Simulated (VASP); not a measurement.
These are PBEsol GGA, VASP's PBE PAW potentials (set 64) (plane waves; VASP) values and carry that method's errors.

VASP ran on this input.

### INCAR
```
! general
SYSTEM =TaS2
PREC   =Accurate
ENCUT  =300
LREAL  =.False.
LASPH  =.True.

! electronic loop
EDIFF  =1E-6
NELM   =100
ALGO   =Normal
LMAXMIX=6

! smearing
ISMEAR =-1
SIGMA  =0.1

! functional
GGA    =PS

! ions
ISIF   =2

! output
LWAVE  =.False.
LCHARG =.False.
```

POSCAR:
```
TaS2
1
    3.3389500000     0.0000000000     0.0000000000
   -1.6694750000     2.8916160000     0.0000000000
    0.0000000000     0.0000000000    17.5854700000
Ta S
2 4
Direct
  0.6666670000   0.3333330000   0.2500000000
  0.3333330000   0.6666670000   0.7500000000
  0.0000000000   0.0000000000   0.3381100000
  0.0000000000   0.0000000000   0.6618900000
  0.0000000000   0.0000000000   0.8381100000
  0.0000000000   0.0000000000   0.1618900000
```

File KPOINTS:
```
K-points
0
G
  8 8 2
```

POTCAR, in this order: Ta_pv S (PBE.64 set). Program: vasp_std.

The run wrote:

OSZICAR:
```
       N       E                     dE             d eps       ncg     rms          rms(c)
DAV:   1     0.262945809298E+03    0.26295E+03   -0.18167E+04  1256   0.997E+02
DAV:   2    -0.327283500699E+02   -0.29567E+03   -0.29037E+03  1376   0.277E+02
DAV:   3    -0.516429702415E+02   -0.18915E+02   -0.18250E+02  1338   0.683E+01
DAV:   4    -0.522227310869E+02   -0.57976E+00   -0.57623E+00  1400   0.121E+01
DAV:   5    -0.522402448815E+02   -0.17514E-01   -0.17496E-01  1453   0.200E+00    0.287E+01
DAV:   6    -0.494764707466E+02    0.27638E+01   -0.13089E+01  1229   0.186E+01    0.152E+01
DAV:   7    -0.492253081766E+02    0.25116E+00   -0.18918E+00  1317   0.673E+00    0.363E+00
DAV:   8    -0.492124504920E+02    0.12858E-01   -0.27949E-01  1339   0.269E+00    0.127E+00
DAV:   9    -0.492087781385E+02    0.36724E-02   -0.20569E-02  1552   0.711E-01    0.673E-01
DAV:  10    -0.492070399275E+02    0.17382E-02   -0.15996E-02  1367   0.681E-01    0.162E-01
DAV:  11    -0.492073295542E+02   -0.28963E-03   -0.37707E-03  1424   0.303E-01    0.100E-01
DAV:  12    -0.492075112816E+02   -0.18173E-03   -0.90391E-04  1458   0.157E-01    0.642E-02
DAV:  13    -0.492075738520E+02   -0.62570E-04   -0.18362E-04  1200   0.709E-02    0.233E-02
DAV:  14    -0.492075777571E+02   -0.39052E-05   -0.72629E-05  1328   0.462E-02    0.982E-03
DAV:  15    -0.492075769657E+02    0.79144E-06   -0.87877E-06  1240   0.181E-02
   1 F= -.49207577E+02 E0= -.49134785E+02  d E =-.145584E+00
```

OUTCAR:
```
------------------------ aborting loop because EDIFF is reached ----------------------------------------
  FORCE on cell =-STRESS in cart. coord.  units (eV):
  Direction    XX          YY          ZZ          XY          YZ          ZX
  --------------------------------------------------------------------------------------
  Total       -2.7376508     -2.7376517     -0.8684601     -0.0000000      0.0000000      0.0000000
  in kB      -25.8335518    -25.8335604     -8.1951313     -0.0000000      0.0000000      0.0000000
  external PRESSURE =     -19.9540812 kB  Pullay stress =       0.0000000 kB
  volume of cell :      169.79
      direct lattice vectors                 reciprocal lattice vectors
     3.338950000  0.000000000  0.000000000     0.299495350  0.172913693  0.000000000
    -1.669475000  2.891616000  0.000000000     0.000000000  0.345827385  0.000000000
     0.000000000  0.000000000 17.585470000     0.000000000  0.000000000  0.056865128
  FREE ENERGIE OF THE ION-ELECTRON SYSTEM (eV)
  ---------------------------------------------------
  free  energy   TOTEN  =       -49.2075769657 eV

  energy  without entropy=      -49.0619928218  energy(sigma->0) =      -49.13478489
```
(Selected blocks of OUTCAR.)

File OUTCAR:
```
 val. band max:        1.2246351381   @ k =   0.3750   0.1250   0.0000

 cond. band min:       1.2835071678   @ k =   0.2500  -0.0000   0.0000


 Fermi energy:         1.2757621437

 k-point     1 :       0.0000    0.0000    0.0000
  band No.  band energies     occupation
      1     -33.2212      2.00000
      2     -33.2211      2.00000
      3     -33.1031      2.00000
      4     -33.1031      2.00000
      5     -33.1030      2.00000
      6     -33.1030      2.00000
      7     -12.7567      2.00000
      8     -12.7559      2.00000
      9     -11.1380      2.00000
     10     -11.1360      2.00000
     11      -4.3279      2.00000
     12      -4.3090      2.00000
     13      -1.2244      2.00000
     14      -1.2244      2.00000
     15      -1.2241      2.00000
     16      -1.2241      2.00000
     17      -0.2535      2.00000
     18      -0.1491      2.00000
     19      -0.0661      2.00000
     20      -0.0661      2.00000
     21      -0.0658      2.00000
     22      -0.0658      2.00000
     23       2.2744      0.00009
     24       2.3884      0.00003
     25       4.5206      0.00000
     26       4.5278      0.00000
     27       4.5354      0.00000

 k-point     2 :       0.1250   -0.0000    0.0000
  band No.  band energies     occupation
      1     -33.2129      2.00000
      2     -33.2128      2.00000
      3     -33.1476      2.00000
      4     -33.1475      2.00000
      5     -33.1133      2.00000
      6     -33.1132      2.00000
      7     -12.5397      2.00000
      8     -12.5389      2.00000
      9     -11.0753      2.00000
     10     -11.0735      2.00000
     11      -4.0696      2.00000
     12      -4.0507      2.00000
     13      -1.8370      2.00000
     14      -1.8366      2.00000
     15      -1.0312      2.00000
     16      -1.0308      2.00000
     17      -0.9864      2.00000
     18      -0.9549      2.00000
     19      -0.3946      2.00000
     20      -0.3942      2.00000
     21       0.2246      1.99995
...
```

At this cut-off the stress carries a Pulay error, which pulls relaxed volumes low. Unless said otherwise, spin-orbit coupling is left out, though it shifts the bands of the heavy elements here.

The structure comes from a computed database's TaS2 entry (P6_3/mmc); how it stands against other phases isn't given here. The cell was not relaxed at this level. The run is one of a series of settings (GGA = PS, POTCAR Ta_pv S (PBE.64 set) against the base run), some of them coarse on purpose.
